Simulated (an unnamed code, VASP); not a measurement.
SiSnF2: VASP beside the unnamed code

```xyz
4
Lattice="4.4392 0.0000 0.0000 -2.2196 3.8444 0.0000 0.0000 0.0000 32.0000" Properties=species:S:1:pos:R:3 pbc="T T T"
Si    0.0000    2.5630   16.3424
Sn    2.2196    1.2815   15.6713
F     0.0000    2.5630   17.9801
F     2.2196    1.2815   13.7262
```

The cell was built by a generator and needn't be a form met in nature.

Alike in both runs: functional PBE; dispersion D3(BJ); k mesh 6 × 6 × 1; occupations gaussian, width 0.1 eV; no spin polarisation.

The unnamed code relaxed the structure, and its values are those at the end. VASP's run is a single point on that final structure, the one shown.

```csv
,VASP,unnamed code
version,VASP 6.6.1,unnamed code
potentials or method,"VASP PAW PBE potentials, release 64 (Si, Sn_d, F)","scalar-relativistic, plane waves, PAW"
plane-wave cutoff (eV),520,420
valence electrons in the cell,32,32
```

```csv
,VASP,unnamed code,unnamed code less VASP
gap on the k mesh at the Fermi level (eV),0.41,0.41,+0.005
least direct gap on the mesh (eV),0.41,0.41,+0.005
rms of the force components (eV/Å),0.102,0.000,-0.1016
```

Caveats: spin-orbit coupling is left out, which moves the levels of the heavy elements.
